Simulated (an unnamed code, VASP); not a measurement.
# ZrSnO3 in two plane-wave programs, part 2 of 3

Wanted: the spread between two codes on one cell, functional and k mesh. The cell is generated by rule, not measured, and may not be a known phase. The cell is taken from a series of runs on this material, whose earlier steps may have relaxed, scaled, displaced or heated it; both programs get it as it stands.

VASP 6.6.1 and the unnamed code.

So far: The starting structure; VASP: zone-centre phonons, LDA.

**2. VASP: zone-centre phonons, LDA (continued)**

Level of this step: LDA; plane waves and PAW (Sn_d, Zr_sv, O); invented cell (VASP).

Parts of OUTCAR (step 2):

```text
ion  position               nearest neighbor table
   1  0.000  0.000  0.000-   2 3.55   2 3.55   2 3.55   2 3.55   2 3.55   2 3.55   2 3.55   2 3.55

  LATTYP: Found a simple cubic cell.
 ALAT       =     4.0966328160

 Subroutine GETGRP returns: Found 48 space group operations
 (whereof 48 operations were pure point group operations)

The static configuration has the point symmetry O_h .

 Found     20 irreducible k-points:

   k-points           NKPTS =     20   k-points in BZ     NKDIM =     20   number of bands    NBANDS=     28

   dimension x,y,z NGX =    36 NGY =   36 NGZ =   36
   dimension x,y,z NGXF=    72 NGYF=   72 NGZF=   72

   ENCUT  =  600.0 eV  44.10 Ry    6.64 a.u.   8.18  8.18  8.18*2*pi/ulx,y,z

   NELECT =      44.0000    total number of electrons

 k-points in reciprocal lattice and weights: Automatic mesh
   0.00000000  0.00000000  0.00000000       0.005
   0.16666667  0.00000000  0.00000000       0.028
   0.33333333  0.00000000  0.00000000       0.028
   0.50000000  0.00000000  0.00000000       0.014
   0.16666667  0.16666667  0.00000000       0.056
   0.33333333  0.16666667  0.00000000       0.111
   0.50000000  0.16666667  0.00000000       0.056
   0.33333333  0.33333333  0.00000000       0.056
   0.50000000  0.33333333  0.00000000       0.056
[...]
0.50000000  0.50000000  0.33333333       0.028
   0.50000000  0.50000000  0.50000000       0.005

 average (electrostatic) potential at core
       1-100.2798       2 -75.6331       3 -68.7780       4 -68.7780       5 -68.7780

  Total        0.1434542      0.1434542      0.1434542     -0.0000000      0.0000000     -0.0000000
  in kB        3.3430496      3.3430496      3.3430496     -0.0000000      0.0000000     -0.0000000
  external PRESSURE =       3.3430496 kB  Pullay stress =       0.0000000 kB

  energy-cutoff  :      600.00
  volume of cell :       68.75
      direct lattice vectors                 reciprocal lattice vectors
     4.096632816  0.000000000  0.000000000     0.244102912  0.000000000  0.000000000
     0.000000000  4.096632816  0.000000000     0.000000000  0.244102912  0.000000000
     0.000000000  0.000000000  4.096632816     0.000000000  0.000000000  0.244102912

 POSITION                                       TOTAL-FORCE (eV/Angst)
 -----------------------------------------------------------------------------------
      0.00000      0.00000      0.00000         0.000000      0.000000      0.000000
      2.04832      2.04832      2.04832         0.000000      0.000000      0.000000
      2.04832      2.04832      0.00000         0.000000      0.000000      0.000000
      2.04832      0.00000      2.04832         0.000000      0.000000      0.000000
      0.00000      2.04832      2.04832         0.000000      0.000000      0.000000
 -----------------------------------------------------------------------------------
[...]
2     0.00000    -4.83664    -0.00000
    3     0.00000     0.00000    -2.66971
 ion    5
    1    -4.83664     0.00000    -0.00000
    2     0.00000    -2.66971     0.00000
    3    -0.00000     0.00000    -2.66971

 Eigenvectors and eigenvalues of the dynamical matrix
 ----------------------------------------------------

   1 f  =   17.937096 THz   112.702101 2PiTHz  598.317136 cm-1    74.181837 meV
             X         Y         Z           dx          dy          dz
      0.000000  0.000000  0.000000     0.002599   -0.022284    0.000000
      2.048316  2.048316  2.048316     0.027722   -0.237698    0.000000
      2.048316  2.048316  0.000000     0.018116   -0.155330    0.000000
      2.048316  0.000000  2.048316     0.018116    0.938791   -0.000000
      0.000000  2.048316  2.048316    -0.109490   -0.155330   -0.000000

   2 f  =   17.937096 THz   112.702101 2PiTHz  598.317136 cm-1    74.181837 meV
             X         Y         Z           dx          dy          dz
      0.000000  0.000000  0.000000    -0.022284   -0.002599    0.000000
      2.048316  2.048316  2.048316    -0.237698   -0.027722   -0.000000
      2.048316  2.048316  0.000000    -0.155330   -0.018116   -0.000000
      2.048316  0.000000  2.048316    -0.155330    0.109490    0.000000
      0.000000  2.048316  2.048316     0.938791   -0.018116    0.000000

   3 f  =   17.937096 THz   112.702101 2PiTHz  598.317136 cm-1    74.181837 meV
             X         Y         Z           dx          dy          dz
      0.000000  0.000000  0.000000    -0.000000    0.000000   -0.022435
      2.048316  2.048316  2.048316    -0.000000    0.000000   -0.239309
      2.048316  2.048316  0.000000    -0.000000    0.000000    0.945154
      2.048316  0.000000  2.048316    -0.000000   -0.000000   -0.156383
      0.000000  2.048316  2.048316     0.000000    0.000000   -0.156383

   4 f  =    4.530541 THz    28.466232 2PiTHz  151.122597 cm-1    18.736806 meV
             X         Y         Z           dx          dy          dz
      0.000000  0.000000  0.000000    -0.057017   -0.060674   -0.498975
      2.048316  2.048316  2.048316     0.086522    0.092072    0.757184
      2.048316  2.048316  0.000000    -0.030470   -0.032425    0.091631
      2.048316  0.000000  2.048316    -0.030470    0.011142   -0.266656
      0.000000  2.048316  2.048316     0.010471   -0.032425   -0.266656

   5 f  =    4.530541 THz    28.466232 2PiTHz  151.122597 cm-1    18.736806 meV
             X         Y         Z           dx          dy          dz
      0.000000  0.000000  0.000000     0.417675   -0.285107   -0.013059
      2.048316  2.048316  2.048316    -0.633813    0.432644    0.019816
      2.048316  2.048316  0.000000     0.223208   -0.152363    0.002398
      2.048316  0.000000  2.048316     0.223208    0.052357   -0.006979
      0.000000  2.048316  2.048316    -0.076701   -0.152363   -0.006979

   6 f  =    4.530541 THz    28.466232 2PiTHz  151.122597 cm-1    18.736806 meV
             X         Y         Z           dx          dy          dz
      0.000000  0.000000  0.000000    -0.279652   -0.413450    0.082230
      2.048316  2.048316  2.048316     0.424367    0.627402   -0.124782
      2.048316  2.048316  0.000000    -0.149448   -0.220951   -0.015101
      2.048316  0.000000  2.048316    -0.149448    0.075926    0.043944
      0.000000  2.048316  2.048316     0.051355   -0.220951    0.043944

   7 f/i=    0.007446 THz     0.046788 2PiTHz    0.248388 cm-1     0.030796 meV
             X         Y         Z           dx          dy          dz
      0.000000  0.000000  0.000000     0.022287    0.104253    0.671225
      2.048316  2.048316  2.048316     0.019455    0.091007    0.585938
      2.048316  2.048316  0.000000     0.008172    0.038226    0.245732
      2.048316  0.000000  2.048316     0.008172    0.038167    0.246113
      0.000000  2.048316  2.048316     0.008159    0.038226    0.246113

   8 f/i=    0.007446 THz     0.046788 2PiTHz    0.248388 cm-1     0.030796 meV
             X         Y         Z           dx          dy          dz
      0.000000  0.000000  0.000000    -0.145124   -0.655350    0.106606
      2.048316  2.048316  2.048316    -0.126685   -0.572079    0.093061
      2.048316  2.048316  0.000000    -0.053212   -0.240292    0.039028
      2.048316  0.000000  2.048316    -0.053212   -0.239920    0.039089
      0.000000  2.048316  2.048316    -0.053129   -0.240292    0.039089

   9 f/i=    0.007446 THz     0.046788 2PiTHz    0.248388 cm-1     0.030796 meV
             X         Y         Z           dx          dy          dz
      0.000000  0.000000  0.000000     0.663590   -0.146824    0.000771
      2.048316  2.048316  2.048316     0.579272   -0.128168    0.000673
      2.048316  2.048316  0.000000     0.243313   -0.053835    0.000282
      2.048316  0.000000  2.048316     0.243313   -0.053751    0.000283
      0.000000  2.048316  2.048316     0.242937   -0.053835    0.000283

  10 f/i=    2.717604 THz    17.075207 2PiTHz   90.649500 cm-1    11.239101 meV
             X         Y         Z           dx          dy          dz
      0.000000  0.000000  0.000000     0.000000   -0.000000    0.000000
      2.048316  2.048316  2.048316     0.000000   -0.000000    0.000000
      2.048316  2.048316  0.000000     0.704196    0.064089    0.000000
      2.048316  0.000000  2.048316    -0.704196   -0.000000    0.000416
      0.000000  2.048316  2.048316     0.000000   -0.064089   -0.000416

  11 f/i=    2.717604 THz    17.075207 2PiTHz   90.649500 cm-1    11.239101 meV
             X         Y         Z           dx          dy          dz
      0.000000  0.000000  0.000000    -0.000000   -0.000000   -0.000000
      2.048316  2.048316  2.048316    -0.000000   -0.000000   -0.000000
      2.048316  2.048316  0.000000     0.064079   -0.704150   -0.000000
      2.048316  0.000000  2.048316    -0.064079   -0.000000    0.008185
      0.000000  2.048316  2.048316    -0.000000    0.704150   -0.008185

  12 f/i=    2.717604 THz    17.075207 2PiTHz   90.649500 cm-1    11.239101 meV
             X         Y         Z           dx          dy          dz
      0.000000  0.000000  0.000000     0.000000   -0.000000   -0.000000
      2.048316  2.048316  2.048316     0.000000   -0.000000   -0.000000
      2.048316  2.048316  0.000000    -0.001156    0.008113   -0.000000
      2.048316  0.000000  2.048316     0.001156   -0.000000    0.707059
      0.000000  2.048316  2.048316     0.000000   -0.008113   -0.707059

  13 f/i=    5.889480 THz    37.004693 2PiTHz  196.451901 cm-1    24.356921 meV
             X         Y         Z           dx          dy          dz
      0.000000  0.000000  0.000000     0.030897   -0.093793   -0.521467
      2.048316  2.048316  2.048316    -0.002221    0.006743    0.037490
      2.048316  2.048316  0.000000    -0.033964    0.103100    0.186801
      2.048316  0.000000  2.048316    -0.033964    0.033599    0.573216
      0.000000  2.048316  2.048316    -0.011068    0.103100    0.573216

  14 f/i=    5.889480 THz    37.004693 2PiTHz  196.451901 cm-1    24.356921 meV
             X         Y         Z           dx          dy          dz
      0.000000  0.000000  0.000000     0.523905    0.083335    0.016053
      2.048316  2.048316  2.048316    -0.037665   -0.005991   -0.001154
      2.048316  2.048316  0.000000    -0.575896   -0.091605   -0.005751
      2.048316  0.000000  2.048316    -0.575896   -0.029852   -0.017646
      0.000000  2.048316  2.048316    -0.187674   -0.091605   -0.017646

  15 f/i=    5.889480 THz    37.004693 2PiTHz  196.451901 cm-1    24.356921 meV
             X         Y         Z           dx          dy          dz
      0.000000  0.000000  0.000000     0.079043   -0.515691    0.097437
      2.048316  2.048316  2.048316    -0.005683    0.037075   -0.007005
      2.048316  2.048316  0.000000    -0.086887    0.566867   -0.034904
      2.048316  0.000000  2.048316    -0.086887    0.184732   -0.107107
      0.000000  2.048316  2.048316    -0.028315    0.566867   -0.107107

 MACROSCOPIC STATIC DIELECTRIC TENSOR IONIC CONTRIBUTION
 ------------------------------------------------------
           5.627847    -0.000000    -0.000000
          -0.000000     5.627847    -0.000000
          -0.000000    -0.000000     5.627847
 ------------------------------------------------------

 ELASTIC MODULI CONTR FROM IONIC RELAXATION (kBar)
 Direction    XX          YY          ZZ          XY          YZ          ZX
 --------------------------------------------------------------------------------
 XX           0.0000      0.0000      0.0000      0.0000      0.0000      0.0000
 YY           0.0000      0.0000      0.0000      0.0000      0.0000      0.0000
 ZZ           0.0000      0.0000      0.0000      0.0000      0.0000      0.0000
 XY           0.0000      0.0000      0.0000      0.0000      0.0000      0.0000
 YZ           0.0000      0.0000      0.0000      0.0000      0.0000      0.0000
 ZX           0.0000      0.0000      0.0000      0.0000      0.0000      0.0000
 --------------------------------------------------------------------------------

 PIEZOELECTRIC TENSOR IONIC CONTR  for field in x, y, z        (C/m^2)
          XX          YY          ZZ          XY          YZ          ZX
  --------------------------------------------------------------------------------
  x     0.00000     0.00000     0.00000     0.00000     0.00000     0.00000
  y     0.00000     0.00000     0.00000     0.00000     0.00000     0.00000
  z     0.00000     0.00000     0.00000     0.00000     0.00000     0.00000
```

With imaginary modes the cell is no minimum, so the ionic parts of its dielectric, piezoelectric and elastic tensors have no meaning.

(Part 2 of 3 ends here.)

[Lines on the potential files, build, host, timing and source positions are cut from VASP's logs without a mark.]

[Logs are printed without paths, hosts, clocks, repeated set-up lines and the standing remarks that a program may print on its own settings, such as how far it seeks lower states.]

[Hosts, paths, dates, database ids (printed as entryN), source tags and the programs' standing remarks are cut or masked in the printed files.]

[VASP runs that did not converge can be left out without a line of their own.]
